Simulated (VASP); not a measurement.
OSZICAR of a VASP run on YN (rock salt):

File OSZICAR:
```
       N       E                     dE             d eps       ncg     rms          rms(c)
DAV:   1     0.575066261339E+02    0.57507E+02   -0.86437E+03   840   0.133E+03
DAV:   2    -0.184397366501E+02   -0.75946E+02   -0.69298E+02  1184   0.249E+02
DAV:   3    -0.218226928965E+02   -0.33830E+01   -0.33572E+01  1080   0.472E+01
DAV:   4    -0.219322815750E+02   -0.10959E+00   -0.10953E+00  1080   0.773E+00
DAV:   5    -0.219338496572E+02   -0.15681E-02   -0.15679E-02  1060   0.912E-01    0.289E+01
DAV:   6    -0.184240775474E+02    0.35098E+01   -0.18467E+01  1000   0.303E+01    0.305E+01
DAV:   7    -0.182415403305E+02    0.18254E+00   -0.14175E+00  1040   0.898E+00    0.229E+01
DAV:   8    -0.182300825232E+02    0.11458E-01   -0.32176E-01  1020   0.526E+00    0.853E+00
DAV:   9    -0.182154922286E+02    0.14590E-01   -0.56967E-02  1064   0.197E+00    0.703E-01
DAV:  10    -0.182156416742E+02   -0.14945E-03   -0.77136E-04  1024   0.278E-01    0.607E-01
DAV:  11    -0.182158710171E+02   -0.22934E-03   -0.94125E-04  1016   0.332E-01    0.841E-02
DAV:  12    -0.182158627691E+02    0.82480E-05   -0.10730E-04  1004   0.927E-02    0.137E-01
DAV:  13    -0.182158618408E+02    0.92829E-06   -0.52064E-06  1076   0.225E-02    0.365E-02
DAV:  14    -0.182158613959E+02    0.44492E-06   -0.79793E-07  1096   0.840E-03    0.147E-02
DAV:  15    -0.182158610241E+02    0.37176E-06   -0.37502E-07   980   0.615E-03    0.663E-04
DAV:  16    -0.182158609889E+02    0.35166E-07   -0.63837E-09   468   0.855E-04
   1 F= -.18215861E+02 E0= -.18215861E+02  d E =-.218713E-07
```

Question: Which electronic solver shows in the log?

Answer: It is blocked Davidson (ALGO = Normal, or the opening steps of other solvers). The INCAR had ALGO = Normal.

Question: Can the final energy be trusted as converged?

Answer: The run converged. It stopped with EDIFF = 1E-7, NELM = 100 (PBE GGA, plane waves, VASP's PBE PAW potentials (set 64)).

The compound is YN in the rock salt structure. This cell is one point of a volume scan, at 1.03 of the reference volume.
